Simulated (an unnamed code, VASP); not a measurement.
**C ((11,0) graphene nanotube bundle) in two plane-wave programs**

Aim: how closely do two programs agree when they are given the same cell, functional and k mesh? The cell is taken from a series of runs on this material, whose earlier steps may have relaxed, scaled, displaced or heated it; both programs get it as it stands.

Main program and level: unnamed code; plane waves, with VASP 6.6.1 beside it; PBE.

**1. The structure**

The cell holds 132 atoms: 132 C. Its edges and angles: a = 11.913 Å, b = 11.913 Å, c = 12.549 Å, α = 90.0°, β = 90.0°, γ = 120.0°. It derives from C (graphene). As first built, before any earlier steps moved the atoms or strained the cell (in the runner's words): graphene sheet (a = 2.46 A) rolled into an (11,0) tube of diameter 8.61 A, 3 periods, hexagonal bundle with 3.3 A between walls; minimised with a classical potential (cell length normal to the plane free) Then every atom was moved at random, 0.03 A r.m.s. a Cartesian component (hydrogen 0.6 of that). The structure's axis is c.

**2. The unnamed code: single point, PBE**

The unnamed code runs on its default PAW (the set named soft_2) files.

With cell and atoms fixed, the geometry can't cause a difference; cores, projectors, grids and the points listed under the comparison can.

Input file input.yaml:

```yaml
crystal:
  lattice:
    - [11.91347, 0.0, 0.0]
    - [-5.95673, 10.31736, 0.0]
    - [0.0, 0.0, 12.54944]
  atoms:
    - { symbol: C, position: [0.35658, 0.99911, 0.11831] }
    - { symbol: C, position: [0.4016, 0.11799, 0.06527] }
    - { symbol: C, position: [0.41422, 0.2255, 0.12571] }
    - { symbol: C, position: [0.39534, 0.31517, 0.06846] }
    - { symbol: C, position: [0.40141, 0.1102, 0.28558] }
    - { symbol: C, position: [0.41475, 0.23027, 0.2288] }
    - { symbol: C, position: [0.33744, 0.37743, 0.11899] }
    - { symbol: C, position: [0.2537, 0.41125, 0.06856] }
    - { symbol: C, position: [0.38991, 0.31141, 0.2873] }
    - { symbol: C, position: [0.33944, 0.37485, 0.23318] }
    - { symbol: C, position: [0.15351, 0.41227, 0.11716] }
    - { symbol: C, position: [0.03694, 0.37681, 0.06478] }
    - { symbol: C, position: [0.2564, 0.41268, 0.28512] }
    - { symbol: C, position: [0.15209, 0.40973, 0.23687] }
    - { symbol: C, position: [0.92081, 0.30704, 0.12276] }
    - { symbol: C, position: [0.81276, 0.22488, 0.06683] }
    - { symbol: C, position: [0.04139, 0.37723, 0.28447] }
    - { symbol: C, position: [0.92207, 0.31694, 0.22903] }
    - { symbol: C, position: [0.71155, 0.11386, 0.1202] }
    - { symbol: C, position: [0.63954, 0.99895, 0.06742] }
    - { symbol: C, position: [0.80698, 0.22085, 0.28728] }
    - { symbol: C, position: [0.71299, 0.11893, 0.2344] }
    - { symbol: C, position: [0.59374, 0.88167, 0.1231] }
    - { symbol: C, position: [0.58959, 0.78161, 0.0681] }
    - { symbol: C, position: [0.64141, 0.00221, 0.28567] }
    - { symbol: C, position: [0.59727, 0.87898, 0.23478] }
    - { symbol: C, position: [0.60745, 0.6844, 0.11689] }
    - { symbol: C, position: [0.66774, 0.62442, 0.06349] }
    - { symbol: C, position: [0.58311, 0.77853, 0.28654] }
    - { symbol: C, position: [0.60926, 0.68317, 0.23359] }
[... 96 atom lines left out ...]
    - { symbol: C, position: [0.18978, 0.76716, 0.78593] }
    - { symbol: C, position: [0.2875, 0.87928, 0.72906] }
    - { symbol: C, position: [0.0783, 0.68716, 0.95361] }
    - { symbol: C, position: [0.19012, 0.77385, 0.89911] }
    - { symbol: C, position: [0.28797, 0.87975, 0.95214] }
    - { symbol: C, position: [0.36201, 0.00232, 0.89903] }
kpoints:
  mp_grid: { grid: [1, 1, 1] }
hamiltonian:
  xc: pbe
scf:
  occupations: { method: fermi_dirac, width: 0.05 }
output:
  forces: true
  eigenvalues: true
  populations: true
  stress: true
```

Run with:

```console
$ dft run input.yaml --threads 4 --pin off --max-ram 8192MiB --backend cpu --events-out ev --progress --plain --runs-dir out
```

Numbers of over 12 decimals in the logs are rounded to 6 here.

The program printed:

```text
Engine: dft, x86_64-unknown-linux-gnu
Pseudopotentials: kind: paw
Pseudopotential: C, paw, valence charge 4, recommended cutoff 420 eV (normal), C.paw
Functional definition: PBE
  parameter kappa = 0.804
  parameter beta = 0.066725
  exchange = pbe_x(kappa = kappa, mu = beta*pi^2/3)
  correlation = pbe_c(beta = beta)
Crystal: 132 atoms, lattice volume = 1542.521 Å³
Basis set: ecut = 420 eV, 30101 PW (Γ), exchange–correlation on 160×160×180 points (8 copies of the dense FFT grid, shifted against one another)
Bands: 396, of which v1, the nominal top of the filled ones, is band 264 counted from 1 (263 counted from 0)
Symmetry: 1 space group operations
Space group: P1 (ITA 1), of the structure as read, at distance tolerance 1.2e-4 Å
k-points: 1
Non-local potential: C, projectors of the file, l = 0: 2, l = 1: 2, l = 2: 1
PAW form: soft (Blöchl's): semilocal exchange-correlation on the pseudo side does not see the compensation charge
PAW one-centre angular grid: C, 110 points (default); XC on 64 Gauss nodes
Initial density: superposition of atomic densities (neutral atoms: chi_scale 0, normalization atom), corrected by the library's trained network
Initial wavefunctions: pseudopotential atomic-orbital guess
Functional: x = pbe(κ = 0.804, μ = 0.219515), c = pbe(β = 0.066725)
SCF iter   1: F=—  HF=-33095.008438 eV  |F-HF|=—  |Δ(HF+E_count)|=         —  Δρ=4.60e-3  dr2=3.65e-1  ethr=1.77e-3  ⟨swp⟩=9.0  Hψ=2108  notcnv=0  defer=84
preconditioner: auto → Resta (q_TF=auto, 2.282 Å⁻¹)  ε∞=3.1  [insulator: Δε(μ)=0.788 eV  Ē_g=15.149 eV  σ=0.050 eV  W_gap=1.00  n_scr=326 (ndim 8)  ℏωp=21.7 eV  f_vac=0.272  D(μ)=0.05/eV (n_scr^D=0)  ε∞_Penn≈3.1  vacuum switching on, ρ_ref=1.7e-2 e/Å³]
SCF iter   2: F=—  HF=-33095.044957 eV  |F-HF|=—  |Δ(HF+E_count)|=   3.65e-2  Δρ=2.23e-3  dr2=5.70e-2  ethr=6.90e-5  ⟨swp⟩=2.0  Hψ=636  notcnv=0  defer=112
SCF iter   3: F=—  HF=-33095.077866 eV  |F-HF|=—  |Δ(HF+E_count)|=   3.29e-2  Δρ=7.70e-4  dr2=2.02e-2  ethr=1.08e-5  ⟨swp⟩=2.0  Hψ=496  notcnv=0  defer=112
SCF iter   4: F=—  HF=-33095.082914 eV  |F-HF|=—  |Δ(HF+E_count)|=   5.05e-3  Δρ=3.53e-4  dr2=5.79e-3  ethr=3.82e-6  ⟨swp⟩=2.0  Hψ=434  notcnv=0  defer=112
SCF iter   5: F=—  HF=-33095.084206 eV  |F-HF|=—  |Δ(HF+E_count)|=   1.29e-3  Δρ=1.35e-4  dr2=3.43e-4  ethr=1.10e-6  ⟨swp⟩=2.0  Hψ=423  notcnv=0  defer=112
SCF iter   6: F=—  HF=-33095.084402 eV  |F-HF|=—  |Δ(HF+E_count)|=   1.96e-4  Δρ=4.72e-5  dr2=5.97e-5  ethr=6.50e-8  ⟨swp⟩=2.0  Hψ=468  notcnv=0  defer=112
SCF iter   7: F=—  HF=-33095.085527 eV  |F-HF|=—  |Δ(HF+E_count)|=   1.12e-3  Δρ=2.07e-5  dr2=2.02e-5  ethr=1.13e-8  ⟨swp⟩=2.0  Hψ=593  notcnv=0  defer=113
SCF iter   8: F=—  HF=-33095.085530 eV  |F-HF|=—  |Δ(HF+E_count)|=   3.83e-6  Δρ=6.89e-6  dr2=1.21e-6  ethr=3.83e-9  ⟨swp⟩=2.0  Hψ=412  notcnv=0  defer=113
SCF iter   9: F=—  HF=-33095.085531 eV  |F-HF|=—  |Δ(HF+E_count)|=   1.03e-6  Δρ=2.97e-6  dr2=3.26e-7  ethr=2.30e-10  ⟨swp⟩=2.0  Hψ=486  notcnv=0  defer=113
SCF iter  10: F=-33095.085531 eV  HF=-33095.085531 eV  |F-HF|=3.71e-10  |Δ(HF+E_count)|=   3.69e-8  Δρ=1.13e-6  dr2=2.85e-8  ethr=1.89e-11  ⟨swp⟩=26.0  Hψ=2700  notcnv=0
SCF 1 converged in 10 iterations: F = -33095.085531 eV  dr2 = 2.85e-8
  greatest PAW one-centre occupation: 0.710 electrons in one spin orbital (limit 2), on the C atom at site 69 (counted from 0), in its partial waves of l = 0
SCF converged after 10 iterations
Free energy (F): -33095.085531 eV
Harris-Foulkes:  -33095.085531 eV  (|F-HF|=3.71e-10)
Internal energy: -33095.084440 eV  (E = F + TS)
E sigma→0 (E₀):  -33095.084986 eV
Entropy (-TS):   -0.001091 eV (-0.008 meV/atom)
Fermi energy:    4.428398 eV
--- Per-component energies (eV) ---
  E_band       = -2632.705887
  E_kinetic    = 12199.913702
  E_local      = -40455.603431  (includes V_loc(G=0)·N_el)
  E_nonlocal   = 3659.476771
  E_hartree    = 15395.246747
  E_xc         = -6383.116625
  E_vxc        = -7905.191333  (∫ρ·V_xc dr)
  E_paw        = -13132.932590  (= ΣΔE_a)
  E_vpaw       = -921.781201  (= ΣTr[D̂ρ^β])
  E_aug_tail   = 0.001166  (compensation charges beyond the density's cutoff)
  E_ewald      = -4378.070180
  E_smearing   = -0.001091  (= −TS)
  E_closure    = -0.000000  (closes the sum)
  Σ components = -33095.085531   (vs F -33095.085531, Δ=0.00e0)
--- Forces (eV/Å), atoms counted from 1 ---
  atom   1  C      0.42854468     0.16541545     1.19449538
  atom   2  C      0.78520973    -1.00292734     2.02066704
  atom   3  C      0.50210273     0.11969386    -5.50592784
  atom   4  C     -1.46497758     1.07246947    -2.01748669
  atom   5  C     -1.13727633     5.35777565    -0.23294186
  atom   6  C      2.83552236    -4.51666199     4.91030553
  atom   7  C      0.76844415    -0.04498459     2.66470624
  atom   8  C      2.30905231     0.28019055    -3.31940440
  atom   9  C     -0.00881306     1.26100168     2.24690417
[...]
atom 103  C     -4.85325920    -3.60106339     1.54975116
  atom 104  C      0.25303991     1.23824074    -2.64749134
  atom 105  C      0.98473055    -0.07370995    -0.24298440
  atom 106  C      0.58341657     1.93029693     0.26952648
  atom 107  C     -0.41965246    -1.90635363     2.34139611
  atom 108  C      0.35805922    -0.86361951    -1.73070033
  atom 109  C     -1.36501269    -3.17867675     0.03935908
  atom 110  C     -0.03918676     1.67420769     2.62302127
  atom 111  C     -0.71525863     1.09863548     0.34664484
  atom 112  C      0.34878127    -0.75937060    -0.99587111
  atom 113  C     -0.17719103    -0.26819042    -1.29042937
  atom 114  C      0.11701036    -1.02830140     0.85746783
  atom 115  C      1.03917684    -0.34406587    -2.56077703
  atom 116  C     -2.54702044     0.49805239     2.88201972
  atom 117  C     -0.00409158     1.65146947     0.49023678
[...]
atom 125  C      1.96518423    -0.30810809     3.02772736
  atom 126  C     -2.45748651    -1.51071083     0.38714116
  atom 127  C      0.89657653     2.57375571     1.45969708
  atom 128  C      0.18443239    -0.11729979     4.37457908
  atom 129  C      1.56984540     0.52112319     1.31589653
  atom 130  C      0.65666752    -0.52874177    -1.90414231
  atom 131  C      0.29930367     1.51091210    -0.94151301
  atom 132  C      0.60545941    -2.71838360     0.12270396
  max |Σ_I F_I| component: 1.74e-5 eV/Å
--- Stress (GPa, compression-positive) ---
        9.456128       0.207879      -0.008839
        0.207879       8.314246       0.513064
       -0.008839       0.513064      21.037288
  P = ⅓ Tr σ = 12.9359 GPa (129.359 kbar)
--- Band table (eV) ---
  k-point 0: bands = [... 260 lower, 3.4629, 3.8899, 3.9874, 4.0403, 4.8288, 4.8443, 4.9891, 5.0641, ... 128 higher]
--- Löwdin populations: 132 sites ---
  site symbol       q [e]
     0      C      3.9564
     1      C      3.9563
     2      C      3.9557
     3      C      3.9633
     4      C      3.9544
     5      C      3.9545
     6      C      3.9588
     7      C      3.9622
     8      C      3.9616
     9      C      3.9558
    10      C      3.9531
    11      C      3.9633
    12      C      3.9604
    13      C      3.9527
    14      C      3.9575
    15      C      3.9578
    16      C      3.9644
    17      C      3.9676
    18      C      3.9523
    19      C      3.9596
    20      C      3.9506
    21      C      3.9612
    22      C      3.9636
    23      C      3.9492
[...]
124      C      3.9547
   125      C      3.9625
   126      C      3.9616
   127      C      3.9584
   128      C      3.9618
   129      C      3.9516
   130      C      3.9629
   131      C      3.9529
  spilling = 0.010209 (of n_electrons = 528.000000)
```

It took 22 s on 4 threads of Intel Xeon Platinum 8124M at 3.00GHz (Skylake/Cascade Lake), shared host; peak memory 2 GiB.

Reading the cycles: dr2 is the Hartree energy of the density residual (eV), the measure of convergence; HF is the Harris–Foulkes estimate of the energy, which meets the free energy F at convergence.

The run ends at a pressure of 12.94 GPa, with forces up to 9.4 eV/Å.

**3. VASP: single point, PBE**

The same cell, functional, mesh and smearing now go to VASP, with its own data sets.

Lines of VASP's logs that name or quote its potential files are left out.

Input file INCAR:

```
SYSTEM = C
PREC = Accurate
ENCUT = 600
EDIFF = 1E-06
NELM = 120
ISMEAR = -1
SIGMA = 0.05
LREAL = Auto
ALGO = Normal
GGA = PE
NBANDS = 356
LORBIT = 11
LWAVE = .FALSE.
LCHARG = .FALSE.
ISIF = 2
LASPH = .TRUE.
GGA_COMPAT = .FALSE.
EFERMI = MIDGAP
```

Input file POSCAR:

```
C
1.0
   11.9134700000      0.0000000000      0.0000000000
   -5.9567300000     10.3173600000      0.0000000000
    0.0000000000      0.0000000000     12.5494400000
C
132
Direct
    0.3565800000      0.9991100000      0.1183100000
    0.4016000000      0.1179900000      0.0652700000
    0.4142200000      0.2255000000      0.1257100000
    0.3953400000      0.3151700000      0.0684600000
    0.4014100000      0.1102000000      0.2855800000
    0.4147500000      0.2302700000      0.2288000000
    0.3374400000      0.3774300000      0.1189900000
    0.2537000000      0.4112500000      0.0685600000
    0.3899100000      0.3114100000      0.2873000000
    0.3394400000      0.3748500000      0.2331800000
    0.1535100000      0.4122700000      0.1171600000
    0.0369400000      0.3768100000      0.0647800000
    0.2564000000      0.4126800000      0.2851200000
    0.1520900000      0.4097300000      0.2368700000
    0.9208100000      0.3070400000      0.1227600000
    0.8127600000      0.2248800000      0.0668300000
    0.0413900000      0.3772300000      0.2844700000
    0.9220700000      0.3169400000      0.2290300000
    0.7115500000      0.1138600000      0.1202000000
    0.6395400000      0.9989500000      0.0674200000
    0.8069800000      0.2208500000      0.2872800000
    0.7129900000      0.1189300000      0.2344000000
    0.5937400000      0.8816700000      0.1231000000
    0.5895900000      0.7816100000      0.0681000000
    0.6414100000      0.0022100000      0.2856700000
    0.5972700000      0.8789800000      0.2347800000
    0.6074500000      0.6844000000      0.1168900000
    0.6677400000      0.6244200000      0.0634900000
    0.5831100000      0.7785300000      0.2865400000
    0.6092600000      0.6831700000      0.2335900000
[... 96 atom lines left out ...]
    0.1897800000      0.7671600000      0.7859300000
    0.2875000000      0.8792800000      0.7290600000
    0.0783000000      0.6871600000      0.9536100000
    0.1901200000      0.7738500000      0.8991100000
    0.2879700000      0.8797500000      0.9521400000
    0.3620100000      0.0023200000      0.8990300000
```

Input file KPOINTS:

```
Automatic mesh
0
Gamma
1 1 1
0 0 0
```

The projector-augmented-wave data sets are C (PBE family, release 64).

Run with:

```console
$ export OMP_NUM_THREADS=3
$ mpirun -np 1 vasp_gam
```

The program printed:

```text
[banner, memory and clock lines left out]
running    1 mpi-ranks, on    1 nodes
[...]
Offloading initialized ...    1 GPUs detected
[...]
LDA part: xc-table for (Slater+PW92), standard interpolation
 POSCAR, INCAR and KPOINTS ok, starting setup
[...]
entering main loop
       N       E                     dE             d eps       ncg     rms          rms(c)
DAV:   1     0.516053853700E+04    0.51605E+04   -0.31352E+05   712   0.160E+03
DAV:   2    -0.677094265449E+03   -0.58376E+04   -0.55359E+04  1020   0.363E+02
DAV:   3    -0.126593515164E+04   -0.58884E+03   -0.57981E+03   840   0.119E+02
DAV:   4    -0.128452065827E+04   -0.18586E+02   -0.18501E+02   864   0.236E+01
[...]
DAV:  17    -0.118854982769E+04   -0.21242E-05   -0.27455E-06   632   0.369E-03    0.193E-03
DAV:  18    -0.118854982975E+04   -0.20622E-05   -0.66097E-07   488   0.159E-03    0.857E-04
DAV:  19    -0.118854983050E+04   -0.74786E-06   -0.17808E-07   488   0.919E-04
   1 F= -.11885498E+04 E0= -.11885493E+04  d E =-.109470E-02
```

From OUTCAR (step 3):

```text
  FREE ENERGIE OF THE ION-ELECTRON SYSTEM (eV)
  ---------------------------------------------------
  free  energy   TOTEN  =     -1188.5498304961 eV

  energy  without entropy=    -1188.5487358007  energy(sigma->0) =    -1188.54928315
```

The run ends at a pressure of 12.95 GPa, with forces up to 9.4 eV/Å.

**4. Differences**

Known differences besides the potentials themselves: the cutoff is 420 eV in the unnamed code and 600 eV in VASP (PREC = Accurate, projectors in real space). Total energies have different zeros and are not compared.

Both answers:

```tsv
quantity	unnamed code	VASP	difference
pressure (GPa)	12.94	12.95	-0.01
gap on the k mesh (eV)	0.789	0.788	0.000
```

Forces on 9 of the 132 atoms, those with the largest forces and the largest differences (eV/Å; atoms numbered as in POSCAR):

```tsv
atom	unnamed code x, y, z	VASP x, y, z
C6	2.836, -4.517, 4.910	2.851, -4.525, 4.922
C29	2.984, -4.995, 3.061	2.983, -5.011, 3.060
C38	0.862, 0.188, 6.788	0.882, 0.189, 6.794
C41	0.122, -0.290, -9.353	0.115, -0.307, -9.362
C69	-1.368, 6.075, 4.324	-1.376, 6.069, 4.320
C78	4.470, -0.580, 0.596	4.488, -0.593, 0.610
C79	1.827, 1.005, 0.354	1.849, 1.005, 0.367
C80	-2.494, -2.688, 7.544	-2.493, -2.696, 7.553
C81	-7.324, -1.483, 1.027	-7.341, -1.495, 1.015
```

The forces differ by 8.7 meV/Å r.m.s., which is 0.4 % of the r.m.s. force of 2.174 eV/Å (both taken over all components). A gap on the mesh is an upper bound, since the band edges may lie between its points. Where the cell holds vacuum, a pressure given here is an average over it and none of the material.

**5. Summary of results**

```yaml
r_m_s_force_difference_single_point_pbe: 0.40 % of the r.m.s. force
```

**Reading.** The r.m.s. force difference is 0.40 % of the r.m.s. force (single point, PBE), within the 3 % picked in this series as the mark of a large difference. Such differences can come from data sets, numerical settings and the points named under the comparisons, not from the functional's error against experiment.

[Lines on the potential files, build, host, timing and source positions are cut from VASP's logs without a mark.]

[Logs are printed without paths, hosts, clocks, repeated set-up lines and the standing remarks that a program may print on its own settings, such as how far it seeks lower states.]

[Hosts, paths, dates, database ids (printed as entryN), source tags and the programs' standing remarks are cut or masked in the printed files.]

[VASP runs that did not converge can be left out without a line of their own.]
